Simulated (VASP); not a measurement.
# TlGaSe2 (alpha-NaFeO2 type (invented)) (R-3m) in VASP: single point with PBEsol

Aim: the single point of TlGaSe2 (alpha-NaFeO2 type (invented)) with PBEsol.

Everything below comes from runs of VASP 6.6.1. Logs are shortened: lines on timing, memory, paths and dates and some standing lists are left out, and cuts for length are marked.

### 1 The cell of the first run

Symmetry: R-3m, No. 166, trigonal system. Conventional cell: a = 4.299 Å, b = 4.299 Å, c = 21.062 Å, α = 90.00°, β = 90.00°, γ = 120.00°. Within 4.0 Å of Tl (site symmetry -3m) lie 6 Se at 3.04 Å. Within 4.0 Å of Ga (site symmetry -3m) lie 6 Se at 3.04 Å. Se (site symmetry 3m) has 3 Tl at 3.04 Å and 3 Ga at 3.04 Å within 4.0 Å.

### 2 Single point, PBEsol

INCAR reads:

```
PREC = Accurate
ENCUT = 520
EDIFF = 1E-6
ISMEAR = 0
SIGMA = 0.1
LREAL = False
LASPH = True
NELM = 100
ALGO = Normal
ISIF = 2
LWAVE = False
LCHARG = False
GGA = PS
NBANDS = 27
```

KPOINTS reads:

```
regular mesh
0
Gamma
  6 6 6
```

POSCAR reads:

```
TlGaSe2
1.0
    2.1496050000      1.2410750000      7.0205790000
   -2.1496050000      1.2410750000      7.0205790000
    0.0000000000     -2.4821500000      7.0205790000
Tl Ga Se
1 1 2
Direct
    1.0000000000      0.0000000000      0.0000000000
    0.5000000000      0.5000000000      0.5000000000
    0.2500000000      0.2500000000      0.2500000000
    0.7500000000      0.7500000000      0.7500000000
```

Potentials or basis: VASP PAW PBE potentials, release 64 (Tl_d, Ga_d, Se).

Launch:

```
cat potpaw_PBE.64/Tl_d/POTCAR potpaw_PBE.64/Ga_d/POTCAR potpaw_PBE.64/Se/POTCAR > POTCAR
mpirun -np 1 vasp_std > vasp.out
```

OUTCAR:

```text
PREC = Accurate
   ENCUT = 520
   EDIFF = 1E-6
   ISMEAR = 0
   LREAL = False
   LASPH = True
   NELM = 100
   ISIF = 2
   GGA = PS

 ion  position               nearest neighbor table
   1  0.000  0.000  0.000-   4 3.04   3 3.04   4 3.04   4 3.04   3 3.04   3 3.04
   2  0.500  0.500  0.500-
   3  0.250  0.250  0.250-   1 3.04   1 3.04   1 3.04
   4  0.750  0.750  0.750-   1 3.04   1 3.04   1 3.04

  LATTYP: Found a trigonal (rhomboedric) cell.
 ALAT       =     7.4464487044
 COS(alpha) =     0.8333332685

  Lattice vectors:

 A1 = (   2.1496050000,   1.2410750000,   7.0205790000)
 A2 = (  -2.1496050000,   1.2410750000,   7.0205790000)
 A3 = (   0.0000000000,  -2.4821500000,   7.0205790000)

Analysis of symmetry for initial positions (statically):
=====================================================================
 Subroutine PRICEL returns:
 Original cell was already a primitive cell.

 Routine SETGRP: Setting up the symmetry group for a
 trigonal (rhombohedral) supercell.

 Subroutine GETGRP returns: Found 12 space group operations
 (whereof 12 operations were pure point group operations)
 out of a pool of 12 trial point group operations.

The static configuration has the point symmetry D_3d.

Analysis of symmetry for dynamics (positions and initial velocities):
=====================================================================
 Subroutine PRICEL returns:
 Original cell was already a primitive cell.

 Routine SETGRP: Setting up the symmetry group for a
 trigonal (rhombohedral) supercell.

 Subroutine GETGRP returns: Found 12 space group operations
 (whereof 12 operations were pure point group operations)
 out of a pool of 12 trial point group operations.

The dynamic configuration has the point symmetry D_3d.

 Subroutine INISYM returns: Found 12 space group operations
 (whereof 12 operations are pure point group operations),
 and found     1 'primitive' translations

----------------------------------------------------------------------------------------

                                     Primitive cell

  volume of cell :     112.3779

  direct lattice vectors                    reciprocal lattice vectors
     2.149605000  1.241075000  7.020579000     0.232600873  0.134292179  0.047479465
    -2.149605000  1.241075000  7.020579000    -0.232600873  0.134292179  0.047479465
     0.000000000 -2.482150000  7.020579000     0.000000000 -0.268584359  0.047479465

  length of vectors
     7.446448704  7.446448704  7.446448692     0.272748703  0.272748703  0.272748708

  position of ions in fractional coordinates (direct lattice)
     0.000000000  0.000000000  0.000000000
     0.500000000  0.500000000  0.500000000
     0.250000000  0.250000000  0.250000000
     0.750000000  0.750000000  0.750000000

  ion indices of the primitive-cell ions
   primitive index   ion index
                 1           1
                 2           2
                 3           3
                 4           4

----------------------------------------------------------------------------------------

 KPOINTS: regular mesh

Automatic generation of k-mesh.
 Grid dimensions read from file:
 generate k-points for:    6    6    6

 Generating k-lattice:

  Cartesian coordinates                     Fractional coordinates (reciprocal lattice)
     0.038766812  0.022382030  0.007913244     0.166666667  0.000000000  0.000000000
    -0.038766812  0.022382030  0.007913244     0.000000000  0.166666667  0.000000000
     0.000000000 -0.044764060  0.007913244     0.000000000  0.000000000  0.166666667

  Length of vectors
     0.045458117  0.045458117  0.045458118

  Shift w.r.t. Gamma in fractional coordinates (k-lattice)
     0.000000000  0.000000000  0.000000000

 Subroutine IBZKPT returns following result:
 ===========================================

 Found     32 irreducible k-points:

 Following reciprocal coordinates:
            Coordinates               Weight
  0.000000  0.000000  0.000000      1.000000
  0.166667  0.000000 -0.000000      6.000000
  0.333333 -0.000000  0.000000      6.000000
  0.500000 -0.000000 -0.000000      3.000000
  0.166667  0.166667 -0.000000      6.000000
  0.333333  0.166667  0.000000     12.000000
[... 16 lines left out ...]
  0.500000  0.500000  0.166667      6.000000
 -0.333333  0.500000  0.166667     12.000000
 [... further k-points ...]
   k-points           NKPTS =     32   k-points in BZ     NKDIM =     32   number of bands    NBANDS=     27
   number of dos      NEDOS =    301   number of ions     NIONS =      4
   total plane-waves  NPLWV = 175616
   dimension x,y,z NGX =    56 NGY =   56 NGZ =   56
   dimension x,y,z NGXF=   112 NGYF=  112 NGZF=  112
   ions per type =               1   1   2
   NGX,Y,Z   is equivalent  to a cutoff of  12.50, 12.50, 12.50 a.u.
   NGXF,Y,Z  is equivalent  to a cutoff of  25.00, 25.00, 25.00 a.u.
 SYSTEM =  unknown system
   PREC   = accura    normal or accurate (medium, high low for compatibility)
   ISTART =      0    job   : 0-new  1-cont  2-samecut
   ICHARG =      2    charge: 1-file 2-atom 10-const
   ISPIN  =      1    spin polarized calculation?
   LNONCOLLINEAR =      F non collinear calculations
   LSORBIT =      F    spin-orbit coupling
   LASPH  =      T    aspherical Exc in radial PAW
   ENCUT  =  520.0 eV  38.22 Ry    6.18 a.u.  13.85 13.85 13.85*2*pi/ulx,y,z
   NELM   =    100;   NELMIN=  2; NELMDL= -5     # of ELM steps
   EDIFF  = 0.1E-05   stopping-criterion for ELM
   LREAL  =      F    real-space projection
   EDIFFG = 0.1E-04   stopping-criterion for IOM
   NSW    =      0    number of steps for IOM
   IBRION =     -1    ionic relax: 0-MD 1-quasi-New 2-CG
   NFREE  =      0    steps in history (QN), initial steepest desc. (CG)
   ISIF   =      2    stress and relaxation
   ISYM   =      2    0-nonsym 1-usesym 2-fastsym
   POTIM  = 0.5000    time-step for ionic-motion
   TEBEG  =    0.0;   TEEND  =   0.0 temperature during run
   PSTRESS=    0.0 pullay stress
   NELECT =      38.0000    total number of electrons
   NUPDOWN=      -1.0000    fix difference up-down
   EMIN   =  10.00;   EMAX   =-10.00  energy-range for DOS
   EFERMI =   0.00;   METHOD = LEGACY
   ISMEAR =     0;   SIGMA  =   0.10  broadening in eV -4-tet -1-fermi 0-gaus
   EFERMI_NEDOS =   21; number of points for ismear=-14 and -15
   IALGO  =     38    algorithm
   IMIX   =      4    mixing-type and parameters
     AMIX     =   0.40;   BMIX     =  1.00
     AMIX_MAG =   1.60;   BMIX_MAG =  1.00
  volume/ion in A,a.u.               =      28.09       189.59
  Fermi-wavevector in a.u.,A,eV,Ry     =   1.140536  2.155301 17.698769  1.300823
  Thomas-Fermi vector in A             =   2.277238
   LORBIT       =      0    0 simple, 1 ext, 2 COOP (PROOUT), +10 PAW based schemes
   GGA     = PS    functional components
   LHFCALC =     F    Hartree Fock is set to
   AEXX    =    0.0000 exact exchange contribution
   IVDW    =     0    specifies the selected vdW correction
   LEPSILON=     F    determine dielectric tensor
   LRPA    =     F    only Hartree local field effects (RPA)
 non-spin polarized calculation
 Gauss-broadening in eV      SIGMA  =   0.10
  energy-cutoff  :      520.00
  volume of cell :      112.38
 maximum number of plane-waves:      3040
   NGX = 27   NGY = 27   NGZ = 27

 number of electron      38.0000003 magnetization

 Free energy of the ion-electron system (eV)
  ---------------------------------------------------
  ext. energy  EPLUGINS =         0.00000000
  ---------------------------------------------------
  free energy    TOTEN  =       -14.19469877 eV

  energy without entropy =      -14.17520496  energy(sigma->0) =      -14.18495187

 E-fermi :   2.9805     XC(G=0):  -9.4043

 val. band max:        2.9468548851   @ k =   0.5000   0.3333   0.1667
 cond. band min:       3.0187809174   @ k =   0.3333   0.3333   0.1667
 fundamental gap:      0.0719260323
 Fermi energy:         2.9804748193

 k-point     1 :       0.0000    0.0000    0.0000
  band No.  band energies     occupation
      1     -11.5276      2.00000
      2     -11.5276      2.00000
      3     -11.5217      2.00000
      4     -11.5173      2.00000
      5     -11.5173      2.00000
      6      -9.9113      2.00000
[... 19 lines left out ...]
     26       9.2970      0.00000
     27      10.3458      0.00000

 k-point     2 :       0.1667    0.0000   -0.0000
  band No.  band energies     occupation
      1     -11.5358      2.00000
      2     -11.5263      2.00000
      3     -11.5204      2.00000
      4     -11.5181      2.00000
      5     -11.5164      2.00000
      6      -9.7704      2.00000
[... 19 lines left out ...]
     26       8.7523      0.00000
     27       9.8095      0.00000

 k-point     3 :       0.3333   -0.0000    0.0000
  band No.  band energies     occupation
      1     -11.5525      2.00000
      2     -11.5252      2.00000
      3     -11.5211      2.00000
      4     -11.5158      2.00000
      5     -11.5131      2.00000
      6      -9.5100      2.00000
[... 19 lines left out ...]
     26       9.0901      0.00000
     27       9.6143      0.00000

 k-point     4 :       0.5000   -0.0000   -0.0000
  band No.  band energies     occupation
      1     -11.5605      2.00000
      2     -11.5252      2.00000
      3     -11.5219      2.00000
      4     -11.5141      2.00000
      5     -11.5110      2.00000
      6      -9.4572      2.00000
[... 19 lines left out ...]
     26       8.7047      0.00000
     27      10.0436      0.00000
[... 516 lines left out ...]
      4     -11.5154      2.00000
      5     -11.5125      2.00000
      6      -9.3326      2.00000
[... 19 lines left out ...]
     26       9.4754      0.00000
     27      10.7487      0.00000

 k-point    23 :       0.5000    0.5000    0.1667
  band No.  band energies     occupation
      1     -11.5532      2.00000
      2     -11.5252      2.00000
      3     -11.5212      2.00000
      4     -11.5158      2.00000
      5     -11.5131      2.00000
      6      -9.4047      2.00000
[... 19 lines left out ...]
     26       9.3805      0.00000
     27       9.5504      0.00000

 k-point    24 :      -0.3333    0.5000    0.1667
  band No.  band energies     occupation
      1     -11.5550      2.00000
      2     -11.5311      2.00000
      3     -11.5199      2.00000
      4     -11.5154      2.00000
      5     -11.5125      2.00000
      6      -9.3653      2.00000
[... 19 lines left out ...]
     26       8.9868      0.00000
     27       9.7441      0.00000

 [... further k-points ...]
[... 5 lines left out ...]
  --------------------------------------------------------------------------------------
  -------------------------------------------------------------------------------------
  Total       -4.5662250     -4.5662248     -4.6013649      0.0000000     -0.0000000      0.0000000
  in kB      -65.1009036    -65.1009010    -65.6018953      0.0000000     -0.0000000      0.0000000
  external PRESSURE =     -65.2679000 kB  Pullay stress =       0.0000000 kB

 VOLUME and BASIS-vectors are now :
 -----------------------------------------------------------------------------
  energy-cutoff  :      520.00
  volume of cell :      112.38
      direct lattice vectors                 reciprocal lattice vectors
     2.149605000  1.241075000  7.020579000     0.232600873  0.134292179  0.047479465
    -2.149605000  1.241075000  7.020579000    -0.232600873  0.134292179  0.047479465
     0.000000000 -2.482150000  7.020579000     0.000000000 -0.268584359  0.047479465

 POSITION                                       TOTAL-FORCE (eV/Angst)
 -----------------------------------------------------------------------------------
      0.00000      0.00000      0.00000        -0.000000     -0.000000      0.000000
      0.00000      0.00000     10.53087         0.000000      0.000000      0.000000
      0.00000      0.00000      5.26543        -0.000000     -0.000000     -0.589713
      0.00000      0.00000     15.79630        -0.000000     -0.000000      0.589713
 -----------------------------------------------------------------------------------
    total drift:                                0.000000      0.000000      0.000000

  FREE ENERGIE OF THE ION-ELECTRON SYSTEM (eV)
  ---------------------------------------------------
  free  energy   TOTEN  =       -14.1946987744 eV

  energy  without entropy=      -14.1752049621  energy(sigma->0) =      -14.18495187
```

It took 1.9 min on 1 thread of AMD EPYC 9R45 (Zen 5), shared host; peak memory 0.44 GiB.

Results:

- Free energy: -14.1947 eV
- Pressure: -6.5 GPa
- Largest force: 0.590 eV/Å
- Band gap on the k mesh: zero (band 19 reaches 3.19 eV, above the bottom of band 20 at 2.24 eV)

Forces in eV/Å, atoms in the order of the input:
```
Tl   0.000  0.000  0.000
Ga   0.000  0.000  0.000
Se   0.000  0.000 -0.590
Se   0.000  0.000  0.590
```

Levels at points of the mesh, in eV from the Fermi level:
| k point | band 17 | band 18 | band 19 | band 20 | band 21 | band 22 |
| --- | --- | --- | --- | --- | --- | --- |
| (0.00, 0.00, 0.00) | -1.19 | -0.93 | -0.93 | 1.55 | 1.60 | 3.19 |
| (0.50, 0.00, 0.00) | -1.90 | -1.71 | -0.83 | -0.74 | 3.96 | 4.08 |
| (0.50, 0.50, 0.00) | -2.41 | -0.93 | -0.93 | 1.55 | 1.60 | 3.20 |
| (0.50, 0.50, 0.50) | -0.98 | -0.98 | 0.10 | 0.19 | 3.53 | 3.69 |

Caveat: the PAW data sets were made with another functional, which shifts forces and pressure a little; spin-orbit coupling is left out, which moves the levels of the heavy elements.
